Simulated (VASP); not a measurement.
Method: RPBE GGA, VASP's PBE PAW potentials (set 64) (plane waves; VASP 6.6.1).

The input files of a VASP run:

KPOINTS:
```
k-points along high-symmetry lines
15
Line-mode
Reciprocal
  0.000000   0.000000   0.000000 ! GAMMA
  0.500000   0.000000   0.500000 ! X

  0.500000   0.000000   0.500000 ! X
  0.625000   0.250000   0.625000 ! U

  0.375000   0.375000   0.750000 ! K
  0.000000   0.000000   0.000000 ! GAMMA

  0.000000   0.000000   0.000000 ! GAMMA
  0.500000   0.500000   0.500000 ! L

  0.500000   0.500000   0.500000 ! L
  0.500000   0.250000   0.750000 ! W

  0.500000   0.250000   0.750000 ! W
  0.500000   0.000000   0.500000 ! X
```

POSCAR:
```
Al
4.0594730
  0.0000000000   0.4999999591   0.4999999591
  0.4999999591   0.0000000000   0.4999999591
  0.4999999591   0.4999999591   0.0000000000
Al
1
Cart
  0.4999999591   0.4999999591   0.0000000000
```

**INCAR**
```
# general
SYSTEM=Al
PREC  =Accurate
ENCUT =520
LREAL =.FALSE.
LASPH =.TRUE.
ICHARG=11

# electronic loop
EDIFF =1E-7
NELM  =100
ALGO  =Normal

# smearing
ISMEAR=0
SIGMA =0.05

# functional
GGA   =RP

# output
LWAVE =.FALSE.
LCHARG=.FALSE.
LORBIT=11
```

POTCAR, in this order: Al (PBE.64 set). Program: vasp_std. Read from the step before: CHGCAR.

The run wrote:

File OSZICAR:
```
       N       E                     dE             d eps       ncg     rms          rms(c)
DAV:   1    -0.864400887409E+00   -0.86440E+00   -0.84280E+02   920   0.318E+02
DAV:   2    -0.313903154483E+01   -0.22746E+01   -0.21290E+01  1100   0.299E+01
DAV:   3    -0.316111056220E+01   -0.22079E-01   -0.21998E-01  1305   0.374E+00
DAV:   4    -0.316118429614E+01   -0.73734E-04   -0.73732E-04  1265   0.210E-01
DAV:   5    -0.316118466351E+01   -0.36737E-06   -0.36711E-06  1300   0.118E-02
DAV:   6    -0.316118466705E+01   -0.35381E-08   -0.45323E-08  1250   0.108E-03
   1 F= -.31611847E+01 E0= -.31602398E+01  d E =-.188980E-02
```

File OUTCAR:
```
 val. band max:        7.0694467598   @ k =   0.5000   0.1429   0.6429

 cond. band min:       7.1123483741   @ k =   0.5000   0.2500   0.7500



 k-point     1 :       0.0000    0.0000    0.0000
  band No.  band energies     occupation
      1      -3.0903      2.00000
      2      20.4771      0.00000
      3      20.4771      0.00000
      4      20.4771      0.00000
      5      21.9958      0.00000

 k-point     2 :       0.0357    0.0000    0.0357
  band No.  band energies     occupation
      1      -3.0445      2.00000
      2      19.9455      0.00000
      3      19.9455      0.00000
      4      20.1220      0.00000
      5      21.8810      0.00000

 k-point     3 :       0.0714    0.0000    0.0714
  band No.  band energies     occupation
      1      -2.9070      2.00000
      2      19.0763      0.00000
      3      19.0763      0.00000
      4      19.3452      0.00000
      5      21.5637      0.00000

 k-point     4 :       0.1071    0.0000    0.1071
  band No.  band energies     occupation
      1      -2.6782      2.00000
      2      18.2136      0.00000
      3      18.2136      0.00000
      4      18.4616      0.00000
      5      21.1045      0.00000

 k-point     5 :       0.1429    0.0000    0.1429
  band No.  band energies     occupation
      1      -2.3585      2.00000
      2      17.4080      0.00000
      3      17.4080      0.00000
      4      17.5905      0.00000
      5      20.5667      0.00000

 k-point     6 :       0.1786    0.0000    0.1786
  band No.  band energies     occupation
      1      -1.9485      2.00000
      2      16.6721      0.00000
      3      16.6721      0.00000
      4      16.7740      0.00000
      5      19.7159      0.00000

 k-point     7 :       0.2143    0.0000    0.2143
  band No.  band energies     occupation
      1      -1.4490      2.00000
      2      16.0106      0.00000
      3      16.0106      0.00000
      4      16.0293      0.00000
...
```

The density is held fixed in this step, so its total energy and stress have no physical meaning. Al is a metal: the small gap between the printed band edges is an artefact of filling the bands over the k-points of the path alone, which also makes the Fermi level and occupations here unreliable.

The compound is Al in the fcc structure. It was relaxed first.
